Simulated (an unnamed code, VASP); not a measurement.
# SiCCl2: VASP beside the unnamed code

Contents of INCAR:

```
SYSTEM = SiCCl2
PREC = Accurate
ENCUT = 520
EDIFF = 1E-6
ISMEAR = 0
SIGMA = 0.02
LREAL = .FALSE.
LASPH = .TRUE.
NELM = 100
ALGO = Normal
ISIF = 2
LWAVE = .FALSE.
LCHARG = .TRUE.
LDIPOL = .TRUE.
IDIPOL = 3
DIPOL = 0.5 0.5 0.497
GGA = PE
IVDW = 12
LELF = .TRUE.
LVHAR = .TRUE.
LVACPOTAV = .TRUE.
NBANDS = 19
```

The input KPOINTS:

```
Automatic mesh
0
G
  9 9 1
  0 0 0
```

The input POSCAR:

```
SiCCl2
1.0
    3.3040000000      0.0000000000      0.0000000000
   -1.6520000000      2.8613479341      0.0000000000
    0.0000000000      0.0000000000     32.0000000000
C Si Cl
1 1 2
Direct
    0.3333333333      0.6666666667      0.5072034934
    0.6666666667      0.3333333333      0.4904679315
    0.3333333333      0.6666666667      0.5631871210
    0.6666666667      0.3333333333      0.4280621210
```

Input for the unnamed code:

```yaml
crystal:
  lattice:
    - [3.304, 0.0, 0.0]
    - [-1.652, 2.8613479341, 0.0]
    - [0.0, 0.0, 32.0]
  atoms:
    - { symbol: C, position: [0.3333333333, 0.6666666667, 0.5072034934] }
    - { symbol: Si, position: [0.6666666667, 0.3333333333, 0.4904679315] }
    - { symbol: Cl, position: [0.3333333333, 0.6666666667, 0.563187121] }
    - { symbol: Cl, position: [0.6666666667, 0.3333333333, 0.428062121] }
  periodic: [true, true, false]
basis:
  ecutwfc: 420
kpoints:
  mp_grid: { grid: [9, 9, 1] }
hamiltonian:
  xc: pbe
  dispersion: d3bj
scf:
  occupations: { method: gaussian, width: 0.02 }
output:
  forces: true
  stress: true
  eigenvalues: true
```

Alike in both runs: task single point; functional PBE; dispersion D3(BJ); k mesh 9 × 9 × 1; occupations gaussian, width 0.02 eV; no spin polarisation.

|  | VASP | unnamed code |
| --- | --- | --- |
| version | VASP 6.6.1 | unnamed code |
| potentials or method | VASP PAW PBE potentials, release 64 (C, Si, Cl) | scalar-relativistic, plane waves, PAW |
| plane-wave cutoff (eV) | 520 | 420 |
| valence electrons in the cell | 22 | 22 |

|  | VASP | unnamed code | unnamed code less VASP |
| --- | --- | --- | --- |
| gap on the k mesh at the Fermi level (eV) | 2.16 | 2.14 | -0.015 |
| least direct gap on the mesh (eV) | 2.16 | 2.14 | -0.015 |
| rms of the force components (eV/Å) | 0.403 | 0.445 | +0.0416 |

Atom by atom the forces differ by 0.047 eV/Å (rms over components).

A hybrid or GW would open this gap; PBE tends to underestimate it.

Time and hardware:

|  | VASP | unnamed code |
| --- | --- | --- |
| wall time | not given | 8.3 s |
| run on | 1 core | 1 thread |
| processor | Intel Xeon Platinum 8488C (Sapphire Rapids) | Intel Xeon Platinum 8375C (Ice Lake) |
| launch command | `mpirun -np 1 vasp_std > vasp.out` | `dft run input.yaml --threads 1 --pin off --max-ram 3072MiB --backend cpu --events-out ev --progress --plain --runs-dir out` |

Each time is that of a single run on a host shared with other jobs, which can slow it. A run may also have computed things that aren't shown. The unnamed code was a development build.
